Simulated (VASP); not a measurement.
Method: PBE GGA, VASP's PBE PAW potentials (set 64) (plane waves; VASP).

The input files of a VASP run:

### KPOINTS
```
Automatic mesh
0
Gamma
14 14 14
0 0 0
```

### POSCAR
```
Ta
2.8556050
 -0.5812185221   0.5754063369   0.5754063369
  0.5812185221  -0.5754063369   0.5754063369
  0.5812185221   0.5754063369  -0.5754063369
Ta
1
Cart
  0.0000000000   0.0000000000   0.0000000000
```

**INCAR**
```
SYSTEM  =  Ta
PREC  =  Accurate; ENCUT  =  480; LREAL  =  .False.
LASPH  =  .True.
EDIFF  =  1E-7; NELM  =  100; ALGO  =  Normal
LMAXMIX  =  6
ISMEAR  =  1; SIGMA  =  0.1
GGA  =  PE
ISIF  =  2
LWAVE  =  .False.; LCHARG  =  .False.
```

POTCAR, in this order: Ta_pv (PBE.64 set). Program: vasp_std.

What VASP printed:

**OSZICAR**
```
       N       E                     dE             d eps       ncg     rms          rms(c)
DAV:   1     0.436481715255E+02    0.43648E+02   -0.63663E+03  4392   0.110E+03
DAV:   2    -0.116083892558E+02   -0.55257E+02   -0.54527E+02  5538   0.237E+02
DAV:   3    -0.122627581330E+02   -0.65437E+00   -0.62863E+00  5011   0.262E+01
DAV:   4    -0.122667373827E+02   -0.39792E-02   -0.39761E-02  5044   0.173E+00
DAV:   5    -0.122667610655E+02   -0.23683E-04   -0.23683E-04  4865   0.116E-01    0.137E+01
DAV:   6    -0.119216905267E+02    0.34507E+00   -0.38706E-01  4551   0.762E+00    0.671E+00
DAV:   7    -0.118152957243E+02    0.10639E+00   -0.31720E-01  4608   0.655E+00    0.389E-01
DAV:   8    -0.118139147742E+02    0.13810E-02   -0.20100E-03  4945   0.542E-01    0.782E-02
DAV:   9    -0.118139384944E+02   -0.23720E-04   -0.81408E-05  4878   0.119E-01    0.341E-02
DAV:  10    -0.118139330935E+02    0.54009E-05   -0.37384E-06  4646   0.300E-02    0.791E-03
DAV:  11    -0.118139336867E+02   -0.59317E-06   -0.55742E-08  3194   0.371E-03    0.254E-04
DAV:  12    -0.118139336080E+02    0.78672E-07   -0.32224E-09  2290   0.780E-04
   1 F= -.11813934E+02 E0= -.11814095E+02  d E =0.484181E-03
```

File OUTCAR:
```
------------------------ aborting loop because EDIFF is reached ----------------------------------------
  FORCE on cell =-STRESS in cart. coord.  units (eV):
  Direction    XX          YY          ZZ          XY          YZ          ZX
  --------------------------------------------------------------------------------------
  Total        0.3916522      0.5235701      0.5235701      0.0000000      0.0000000      0.0000000
  in kB       35.0080620     46.7996186     46.7996186      0.0000000      0.0000000      0.0000000
  external PRESSURE =      42.8690997 kB  Pullay stress =       0.0000000 kB
  volume of cell :       17.92
      direct lattice vectors                 reciprocal lattice vectors
    -1.659730518  1.643133213  1.643133213     0.000000000  0.304296691  0.304296691
     1.659730518 -1.643133213  1.643133213     0.301253724  0.000000000  0.304296691
     1.659730518  1.643133213 -1.643133213     0.301253724  0.304296691  0.000000000
 POSITION                                       TOTAL-FORCE (eV/Angst)
 -----------------------------------------------------------------------------------
      0.00000      0.00000      0.00000         0.000000      0.000000      0.000000
 -----------------------------------------------------------------------------------
    total drift:                               -0.000000     -0.000000      0.000000
  FREE ENERGIE OF THE ION-ELECTRON SYSTEM (eV)
  ---------------------------------------------------
  free  energy   TOTEN  =       -11.8139336080 eV

  energy  without entropy=      -11.8144177892  energy(sigma->0) =      -11.81409500
```
(Selected blocks of OUTCAR.)

The compound is Ta in the bcc structure. This cell was strained or had an atom moved on purpose.
